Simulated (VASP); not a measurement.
# TePd (P-6m2) in VASP: a series of runs, part 2 of 2

VASP 6.6.1. The steps go on from the part before.

### Step 5. Relaxation of cell and atoms, PBE

Input file INCAR:

```
  PREC = Accurate
  ENCUT = 500
  EDIFF = 1E-7
  ISMEAR = 0
  SIGMA = 0.1
  LREAL = False
  LASPH = True
  NELM = 120
  ALGO = Normal
  ISIF = 3
  LWAVE = False
  LCHARG = False
  GGA = PE
  IBRION = 2
  NSW = 100
  EDIFFG = -0.01
  GGA_COMPAT = False
  NELMIN = 4
```

Input file KPOINTS:

```
regular mesh
0
Gamma
  18 18 18
```

Input file POSCAR:

```
TePd
1.0
    4.0654365963      0.0000000000      0.0000000000
   -2.0327182982      3.5207713699      0.0000000000
    0.0000000000      0.0000000000      3.1994869317
Te Pd
1 1
Direct
    0.0000000000      0.0000000000      0.0000000000
    0.3333333333      0.6666666667      0.5000000000
```

Potentials or basis: VASP PAW PBE potentials, release 64 (Te, Pd).

Command:

```console
> cat potpaw_PBE.64/Te/POTCAR potpaw_PBE.64/Pd/POTCAR > POTCAR
> mpirun -np 1 vasp_std > vasp.out
```

OUTCAR:

```text
PREC = Accurate
   ENCUT = 500
   EDIFF = 1E-7
   ISMEAR = 0
   LREAL = False
   LASPH = True
   NELM = 120
   ISIF = 3
   GGA = PE
   IBRION = 2
   NSW = 100
   EDIFFG = -0.01
   NELMIN = 4

 ion  position               nearest neighbor table
   1  0.000  0.000  0.000-   2 2.84   2 2.84   2 2.84   2 2.84   2 2.84   2 2.84
   2  0.333  0.667  0.500-   1 2.84   1 2.84   1 2.84   1 2.84   1 2.84   1 2.84

  LATTYP: Found a hexagonal cell.
 ALAT       =     4.0654365963
 C/A-ratio  =     0.7869971296

  Lattice vectors:

 A1 = (   4.0654365963,   0.0000000000,   0.0000000000)
 A2 = (  -2.0327182982,   3.5207713699,   0.0000000000)
 A3 = (   0.0000000000,   0.0000000000,   3.1994869317)

Analysis of symmetry for initial positions (statically):
=====================================================================
 Subroutine PRICEL returns:
 Original cell was already a primitive cell.

 Routine SETGRP: Setting up the symmetry group for a
 hexagonal supercell.

 Subroutine GETGRP returns: Found 12 space group operations
 (whereof 12 operations were pure point group operations)
 out of a pool of 24 trial point group operations.
[... 173 lines left out ...]
  Total        0.0514567      0.0514567     -0.0108578     -0.0000000     -0.0000000      0.0000000
  in kB        1.8002268      1.8002268     -0.3798619     -0.0000000     -0.0000000      0.0000000
  external PRESSURE =       1.0735305 kB  Pullay stress =       0.0000000 kB
[... 131 lines left out ...]
--------------------------------------- Ionic step        5  -------------------------------------------

 number of electron      15.9999999 magnetization

 Free energy of the ion-electron system (eV)
  ---------------------------------------------------
  ext. energy  EPLUGINS =         0.00000000
  ---------------------------------------------------
  free energy    TOTEN  =        -8.72267594 eV

  energy without entropy =       -8.71618056  energy(sigma->0) =       -8.71942825

 E-fermi :   8.1167     XC(G=0): -10.6817

 val. band max:        8.1097010135   @ k =   0.3889   0.1111   0.2222
 cond. band min:       8.1197888779   @ k =   0.2778   0.1667   0.2222
 fundamental gap:      0.0100878645
 Fermi energy:         8.1167475120

 k-point     1 :       0.0000    0.0000    0.0000
  band No.  band energies     occupation
      1      -5.2674      2.00000
      2       3.8472      2.00000
      3       3.8472      2.00000
      4       4.4323      2.00000
      5       5.8296      2.00000
      6       5.8296      2.00000
      7       8.6485      0.00000
      8       8.6485      0.00000
      9       9.3350      0.00000
     10      10.0731      0.00000
     11      13.6063      0.00000
     12      13.6063      0.00000
[... 331 lines left out ...]
 k-point    24 :       0.3889    0.1111    0.0000
  band No.  band energies     occupation
      1      -4.4177      2.00000
      2       1.9999      2.00000
      3       4.2721      2.00000
      4       4.8782      2.00000
      5       5.2649      2.00000
      6       5.7693      2.00000
      7       5.7774      2.00000
      8       6.2902      2.00000
      9      11.0896      0.00000
     10      11.9877      0.00000
     11      15.7474      0.00000
     12      16.7380      0.00000

 [... further k-points ...]
[... 5 lines left out ...]
  --------------------------------------------------------------------------------------
  -------------------------------------------------------------------------------------
  Total       -0.0022452     -0.0022452     -0.0018535      0.0000000      0.0000000      0.0000000
  in kB       -0.0783905     -0.0783905     -0.0647123      0.0000000      0.0000000      0.0000000
  external PRESSURE =      -0.0738311 kB  Pullay stress =       0.0000000 kB
[... 17 lines left out ...]
  FREE ENERGIE OF THE ION-ELECTRON SYSTEM (eV)
  ---------------------------------------------------
  free  energy   TOTEN  =        -8.7226759396 eV

  energy  without entropy=       -8.7161805621  energy(sigma->0) =       -8.71942825

 reached required accuracy - stopping structural energy minimisation
```

CONTCAR:

```text
TePd
   1.00000000000000
     4.0756122986378793   -0.0000000000001445    0.0000000000000000
    -2.0378061493691892    3.5295837866262443   -0.0000000000000000
     0.0000000000000000   -0.0000000000000000    3.1900005051823461
  Te              Pd
     1     1
Direct
     0.0000000000000000    0.0000000000000000    1.0000000000000000
     0.3333333332999970    0.6666666667000030    0.5000000000000000

  0.00000000E+00  0.00000000E+00  0.00000000E+00
  0.00000000E+00  0.00000000E+00  0.00000000E+00
```

Wall time 3.7 min (1 thread of AMD EPYC 9R45 (Zen 5), shared host); peak memory 0.33 GiB.

Results:

- Free energy: -8.7227 eV
- Relaxed volume: 22.94 Å³/atom
- Relaxed cell: a = 4.076 Å, b = 4.076 Å, c = 3.190 Å, α = 90.00°, β = 90.00°, γ = 120.00°
- Space group after relaxing (to 0.05 Å): P-6m2 (No. 187)
- Energy gained by relaxing: 0.1 meV/atom
- Ionic steps: 5
- Pressure after relaxing: 0.0 GPa
- Band gap on the k mesh: zero (band 8 reaches 9.06 eV, above the bottom of band 9 at 7.62 eV)

The path:
| step | energy change (eV) | largest force (eV/Å) | pressure (GPa) | volume (Å³) |
| --- | --- | --- | --- | --- |
| 1 | 0.0000 | 0.0000 | 0.11 | 45.80 |
| 2 | -0.0001 | 0.0000 | -0.07 | 45.90 |
| 3 | -0.0001 | 0.0000 | -0.09 | 45.91 |
| 4 | -0.0001 | 0.0000 | -0.04 | 45.90 |
| 5 | -0.0001 | 0.0000 | -0.01 | 45.89 |

Final structure:
```cif
data_structure
_symmetry_space_group_name_H-M 'P 1'
_symmetry_Int_Tables_number 1
_cell_length_a 4.0756
_cell_length_b 4.0756
_cell_length_c 3.1900
_cell_angle_alpha 90.000
_cell_angle_beta 90.000
_cell_angle_gamma 120.000
_cell_volume 45.89
loop_
_atom_site_label
_atom_site_type_symbol
_atom_site_fract_x
_atom_site_fract_y
_atom_site_fract_z
_atom_site_occupancy
Te1 Te 0.00000 0.00000 0.00000 1
Pd1 Pd 0.33333 0.66667 0.50000 1
```

Levels at points of the mesh, in eV from the Fermi level:
| k point | band 4 | band 5 | band 6 | band 7 | band 8 | band 9 | band 10 | band 11 | band 12 |
| --- | --- | --- | --- | --- | --- | --- | --- | --- | --- |
| (0.00, 0.00, 0.00) | -3.68 | -2.29 | -2.29 | 0.53 | 0.53 | 1.22 | 1.96 | 5.49 | 5.49 |
| (0.50, 0.00, 0.00) | -3.45 | -2.87 | -2.32 | -2.29 | -1.75 | 2.97 | 3.20 | 7.58 | 9.63 |
| (0.00, 0.00, 0.50) | -3.82 | -2.85 | -2.85 | -1.09 | 0.88 | 0.88 | 4.93 | 5.84 | 7.96 |
| (0.50, 0.00, 0.50) | -4.37 | -2.36 | -1.95 | -1.92 | -1.12 | 1.38 | 1.76 | 4.96 | 5.05 |

Caveat: spin-orbit coupling is left out, which moves the levels of the heavy elements.

### Step 6. Summary

```tsv
task	spin	cell	k mesh	gap on the mesh (eV)	pressure (GPa)
single point	off	a = 4.065, b = 4.065, c = 3.199 Å, angles 90.0, 90.0, 120.0°, 2 atoms	6 × 6 × 6	none	0.0
single point	collinear, ferromagnetic start	a = 4.065, b = 4.065, c = 3.199 Å, angles 90.0, 90.0, 120.0°, 2 atoms	6 × 6 × 6	none	0.0
single point	off	a = 4.076, b = 4.076, c = 3.193 Å, angles 90.0, 90.0, 120.0°, 2 atoms	18 × 18 × 18	none	-0.1
relaxation of cell and atoms	off	relaxed from a = 4.065, b = 4.065, c = 3.199 Å, angles 90.0, 90.0, 120.0°, 2 atoms	18 × 18 × 18	none	0.0
```

Alike in all rows: level PBE; potentials or basis VASP PAW PBE potentials, release 64 (Te, Pd); cutoff (eV) 500; smearing gaussian 0.1 eV.

Caveats: spin-orbit coupling is left out, which moves the levels of the heavy elements.

Total energies depend on the potentials used, so only differences within one code and one set of settings carry meaning.
